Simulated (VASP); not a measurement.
A periodic (001) film of AlP (zinc blende) strained along one in-plane axis of the film cell (a face diagonal of the cubic cell), with the other in-plane axis held fixed, normal axis and ions relaxed with PBEsol. Gaps from mBJ in VASP (PAW), over mesh and path in the film cell's folded zone.

| strain (%) | gap (eV) |
|---|---|
| -1 | 2.349 |
| +1 | 2.314 |

### Question
Take the line through the two rows and predict the gap at +2 %.

### Answer
The slope is -0.018 eV per cent, which gives 2.332 + (-0.018)(+2) = 2.30 eV. The run gave 2.24 eV, -0.06 eV from the line, so the dependence isn't linear over this range. At -2 % the gap is 2.25 eV, also below both rows: it falls towards either end, which a line through one point on each side can't show. Strain of either sign splits the valence band top and the conduction valleys, which can lower the gap both ways.

Runs of the series that failed, ran out of time, didn't relax or are held back are left out.

The compound is AlP in the zinc blende structure.
